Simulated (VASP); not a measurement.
Calculation: LDA (Ceperley-Alder, Perdew-Zunger), VASP's LDA PAW potentials (set 64) (plane waves; VASP).

VASP input:

**POSCAR**
```
ZnGeP2
1
   -2.5071728046     2.5071728046     4.9499805781
    2.5071728046    -2.5071728046     4.9499805781
    2.5071728046     2.5071728046    -4.9499805781
Zn Ge P
2 2 4
Direct
  0.0000000000   0.0000000000   0.0000000000
  0.7500000000   0.2500000000   0.5000000000
  0.5000000000   0.5000000000   0.0000000000
  0.2500000000   0.7500000000   0.5000000000
  0.8750000000   0.8784555765   0.5034555765
  0.1215444235   0.6250000000   0.9965444235
  0.3750000000   0.3715444235   0.4965444235
  0.6284555765   0.1250000000   0.0034555765
```

**INCAR**
```
SYSTEM = ZnGeP2
PREC = Accurate
ENCUT = 500
EDIFF = 1E-6
NELM = 100
ALGO = Normal
LREAL = .FALSE.
LASPH = .TRUE.
ISMEAR = 0
SIGMA = 0.05
LMAXMIX = 4
LWAVE = .FALSE.
LCHARG = .FALSE.
IBRION = 2
ISIF = 3
NSW = 40
EDIFFG = -0.02
PSTRESS = 450
```

### KPOINTS
```
Automatic mesh
0
Gamma
6 6 6
0 0 0
```

POTCAR, in this order: Zn Ge_d P (LDA.64 set). Program: vasp_std.

Output

**OSZICAR**
```
...
DAV:   2     0.923585010268E+02   -0.61331E+03   -0.59668E+03  2580   0.829E+02
DAV:   3    -0.317152818636E+02   -0.12407E+03   -0.12114E+03  2827   0.218E+02
DAV:   4    -0.396832662632E+02   -0.79680E+01   -0.79278E+01  3106   0.615E+01
DAV:   5    -0.398736270110E+02   -0.19036E+00   -0.19015E+00  3125   0.102E+01    0.167E+01
DAV:   6    -0.379253142491E+02    0.19483E+01   -0.57566E+00  3329   0.548E+01    0.113E+01
DAV:   7    -0.377323453007E+02    0.19297E+00   -0.42187E+00  3236   0.155E+01    0.526E+00
DAV:   8    -0.377024223547E+02    0.29923E-01   -0.21573E-01  3112   0.346E+00    0.194E+00
DAV:   9    -0.376878110120E+02    0.14611E-01   -0.45614E-02  3417   0.132E+00    0.241E-01
DAV:  10    -0.376875123382E+02    0.29867E-03   -0.44498E-03  3090   0.547E-01    0.176E-01
DAV:  11    -0.376874887261E+02    0.23612E-04   -0.34472E-04  3351   0.185E-01    0.943E-02
DAV:  12    -0.376874817526E+02    0.69735E-05   -0.12122E-04  3322   0.140E-01    0.185E-02
DAV:  13    -0.376874803508E+02    0.14019E-05   -0.26849E-05  2898   0.746E-02    0.910E-03
DAV:  14    -0.376874802340E+02    0.11675E-06   -0.58241E-06  2668   0.178E-02
   1 F= -.27304963E+01 E0= -.27304963E+01  d E =-.273050E+01
       N       E                     dE             d eps       ncg     rms          rms(c)
DAV:   1    -0.685218537184E+02   -0.30834E+02   -0.39334E+02  3293   0.286E+02    0.507E+01
DAV:   2    -0.419480301570E+02    0.26574E+02   -0.27532E+02  2882   0.373E+02    0.277E+01
DAV:   3    -0.306397400331E+02    0.11308E+02   -0.58715E+01  3566   0.106E+02    0.136E+01
DAV:   4    -0.293803362942E+02    0.12594E+01   -0.14084E+01  3499   0.432E+01    0.825E+00
DAV:   5    -0.288333925174E+02    0.54694E+00   -0.38979E+00  3318   0.272E+01    0.422E+00
DAV:   6    -0.287818407256E+02    0.51552E-01   -0.43602E-01  3000   0.613E+00    0.239E+00
DAV:   7    -0.287564691296E+02    0.25372E-01   -0.91597E-02  3226   0.652E+00    0.381E-01
DAV:   8    -0.287570729462E+02   -0.60382E-03   -0.21892E-02  3113   0.927E-01    0.278E-01
DAV:   9    -0.287568767078E+02    0.19624E-03   -0.39528E-03  3106   0.107E+00    0.118E-01
DAV:  10    -0.287567914170E+02    0.85291E-04   -0.94795E-04  3092   0.561E-01    0.665E-02
DAV:  11    -0.287568101997E+02   -0.18783E-04   -0.17147E-04  3458   0.140E-01    0.472E-02
DAV:  12    -0.287567990305E+02    0.11169E-04   -0.67779E-05  2901   0.137E-01    0.221E-02
DAV:  13    -0.287567989683E+02    0.62226E-07   -0.16227E-05  2745   0.197E-02    0.561E-03
DAV:  14    -0.287567989238E+02    0.44480E-07   -0.11802E-06  1517   0.151E-02
   2 F= -.64409183E+00 E0= -.64375128E+00  d E =0.208640E+01
       N       E                     dE             d eps       ncg     rms          rms(c)
DAV:   1    -0.518523209385E+02   -0.23096E+02   -0.25747E+02  3240   0.319E+02    0.269E+01
DAV:   2    -0.394233380197E+02    0.12429E+02   -0.35406E+01  3333   0.105E+02    0.133E+01
DAV:   3    -0.369050230866E+02    0.25183E+01   -0.46244E+00  3450   0.249E+01    0.707E+00
DAV:   4    -0.360947945434E+02    0.81023E+00   -0.91801E-01  3514   0.935E+00    0.192E+00
DAV:   5    -0.360318267107E+02    0.62968E-01   -0.13605E-01  3194   0.746E+00    0.885E-01
DAV:   6    -0.360285873562E+02    0.32394E-02   -0.47835E-02  3043   0.316E+00    0.301E-01
DAV:   7    -0.360285710386E+02    0.16318E-04   -0.56276E-03  3695   0.889E-01    0.150E-01
DAV:   8    -0.360286077327E+02   -0.36694E-04   -0.86508E-04  3310   0.420E-01    0.697E-02
DAV:   9    -0.360285972261E+02    0.10507E-04   -0.19335E-04  3134   0.152E-01    0.132E-02
DAV:  10    -0.360285979448E+02   -0.71870E-06   -0.25483E-05  3068   0.800E-02    0.721E-03
DAV:  11    -0.360285980767E+02   -0.13196E-06   -0.49037E-06  2526   0.229E-02
   3 F= -.31058124E+01 E0= -.31058124E+01  d E =-.375316E+00
       N       E                     dE             d eps       ncg     rms          rms(c)
DAV:   1    -0.359297696886E+02    0.98828E-01   -0.10017E-01  3237   0.531E+00    0.590E-01
DAV:   2    -0.359237982738E+02    0.59714E-02   -0.22226E-02  3061   0.323E+00    0.259E-01
DAV:   3    -0.359226546979E+02    0.11436E-02   -0.13068E-03  3491   0.663E-01    0.130E-01
DAV:   4    -0.359222690628E+02    0.38564E-03   -0.63702E-04  3379   0.227E-01    0.378E-02
DAV:   5    -0.359222609013E+02    0.81615E-05   -0.52235E-05  3144   0.807E-02    0.275E-02
DAV:   6    -0.359222554693E+02    0.54320E-05   -0.20140E-05  3308   0.427E-02    0.666E-03
DAV:   7    -0.359222554867E+02   -0.17379E-07   -0.10857E-06  1556   0.180E-02
   4 F= -.31071156E+01 E0= -.31071156E+01  d E =-.376619E+00
       N       E                     dE             d eps       ncg     rms          rms(c)
DAV:   1    -0.358814357671E+02    0.40820E-01   -0.15329E-02  3237   0.208E+00    0.231E-01
DAV:   2    -0.358805226456E+02    0.91312E-03   -0.33771E-03  3061   0.126E+00    0.101E-01
DAV:   3    -0.358803484446E+02    0.17420E-03   -0.19790E-04  3478   0.257E-01    0.505E-02
DAV:   4    -0.358802900264E+02    0.58418E-04   -0.97067E-05  3393   0.881E-02    0.147E-02
DAV:   5    -0.358802887735E+02    0.12529E-05   -0.79557E-06  2972   0.315E-02    0.107E-02
DAV:   6    -0.358802879070E+02    0.86646E-06   -0.28239E-06  1800   0.170E-02
   5 F= -.31070675E+01 E0= -.31070675E+01  d E =-.376571E+00
       N       E                     dE             d eps       ncg     rms          rms(c)
DAV:   1    -0.358727475063E+02    0.75413E-02   -0.53704E-02  2724   0.959E-01    0.163E-01
DAV:   2    -0.358731169207E+02   -0.36941E-03   -0.53780E-03  3181   0.479E-01    0.105E-01
DAV:   3    -0.358730703431E+02    0.46578E-04   -0.29579E-04  3021   0.199E-01    0.546E-02
DAV:   4    -0.358730490774E+02    0.21266E-04   -0.10516E-04  3549   0.112E-01    0.251E-02
DAV:   5    -0.358730484650E+02    0.61248E-06   -0.25098E-05  2981   0.536E-02    0.870E-03
DAV:   6    -0.358730481915E+02    0.27350E-06   -0.21893E-06  1973   0.115E-02
   6 F= -.31081812E+01 E0= -.31081812E+01  d E =-.111372E-02
       N       E                     dE             d eps       ncg     rms          rms(c)
DAV:   1    -0.358733241665E+02   -0.27570E-03   -0.50836E-05  2421   0.302E-02    0.494E-03
DAV:   2    -0.358733243519E+02   -0.18548E-06   -0.43983E-06  2539   0.175E-02
   7 F= -.31081820E+01 E0= -.31081820E+01  d E =-.111455E-02
       N       E                     dE             d eps       ncg     rms          rms(c)
DAV:   1    -0.359578502877E+02   -0.84526E-01   -0.56645E-02  3237   0.402E+00    0.442E-01
DAV:   2    -0.359544938416E+02    0.33564E-02   -0.12351E-02  3053   0.239E+00    0.194E-01
DAV:   3    -0.359538509254E+02    0.64292E-03   -0.72249E-04  3483   0.481E-01    0.973E-02
DAV:   4    -0.359536348339E+02    0.21609E-03   -0.35173E-04  3438   0.167E-01    0.283E-02
DAV:   5    -0.359536303163E+02    0.45176E-05   -0.30113E-05  3194   0.599E-02    0.202E-02
DAV:   6    -0.359536274171E+02    0.28993E-05   -0.11284E-05  3173   0.316E-02    0.483E-03
DAV:   7    -0.359536274182E+02   -0.11714E-08   -0.61944E-07  1475   0.143E-02
   8 F= -.31080164E+01 E0= -.31080164E+01  d E =0.165586E-03
       N       E                     dE             d eps       ncg     rms          rms(c)
DAV:   1    -0.359034649926E+02    0.50162E-01   -0.23669E-02  3237   0.258E+00    0.286E-01
DAV:   2    -0.359020561179E+02    0.14089E-02   -0.52546E-03  3053   0.157E+00    0.126E-01
DAV:   3    -0.359017867880E+02    0.26933E-03   -0.31006E-04  3475   0.320E-01    0.630E-02
DAV:   4    -0.359016954328E+02    0.91355E-04   -0.14987E-04  3398   0.110E-01    0.184E-02
DAV:   5    -0.359016935652E+02    0.18676E-05   -0.12890E-05  3108   0.394E-02    0.133E-02
DAV:   6    -0.359016923057E+02    0.12595E-05   -0.46711E-06  2412   0.210E-02    0.314E-03
DAV:   7    -0.359016923263E+02   -0.20604E-07   -0.46481E-07  1417   0.968E-03
   9 F= -.31082556E+01 E0= -.31082556E+01  d E =-.736052E-04
```

### OUTCAR
```
------------------------ aborting loop because EDIFF is reached ----------------------------------------
  FORCE on cell =-STRESS in cart. coord.  units (eV):
  Direction    XX          YY          ZZ          XY          YZ          ZX
  --------------------------------------------------------------------------------------
  Total       32.7963213     32.7963213     32.7615589      0.0000000      0.0000000      0.0000000
  in kB      450.0395827    450.0395827    449.5625648      0.0000000      0.0000000      0.0000000
  external PRESSURE =      -0.1194232 kB  Pullay stress =     450.0000000 kB
  volume of cell :      116.76
      direct lattice vectors                 reciprocal lattice vectors
    -2.454800688  2.454800688  4.843870646     0.000000000  0.203682524  0.103223235
     2.454800688 -2.454800688  4.843870646     0.203682524  0.000000000  0.103223235
     2.454800688  2.454800688 -4.843870646     0.203682524  0.203682524  0.000000000
  FREE ENERGIE OF THE ION-ELECTRON SYSTEM (eV)
  ---------------------------------------------------
  free  energy   TOTEN  =       -35.9016923263 eV

  energy  without entropy=      -35.9016923263  energy(sigma->0) =      -35.90169233
  enthalpy is  TOTEN    =        -3.1082556400 eV   P V=       32.7934366863

 reached required accuracy - stopping structural energy minimisation
```
(Selected blocks of OUTCAR.)

File CONTCAR:
```
ZnGeP2
   1.00000000000000
    -2.4548006879199313    2.4548006879199313    4.8438706456911280
     2.4548006879199313   -2.4548006879199313    4.8438706456911280
     2.4548006879199313    2.4548006879199313   -4.8438706456911280
  Zn              Ge              P
     2     2     4
Direct
     0.0000000000000000    0.0000000000000000    0.0000000000000000
     0.7500000000000000    0.2500000000000000    0.5000000000000000
     0.5000000000000000    0.5000000000000000    0.0000000000000000
     0.2500000000000000    0.7500000000000000    0.5000000000000000
     0.8750000000000000    0.8793842486208031    0.5043842486208031
     0.1206157513791968    0.6250000000000000    0.9956157513791969
     0.3750000000000000    0.3706157513791968    0.4956157513791968
     0.6293842486208031    0.1250000000000000    0.0043842486208032
```

Energy and stress use the plane-wave basis of the starting cell.

The compound is ZnGeP2 in the chalcopyrite structure. This run relaxes it under an external pressure of 45 GPa. Symmetry was kept, so distortions that lower it aren't found.
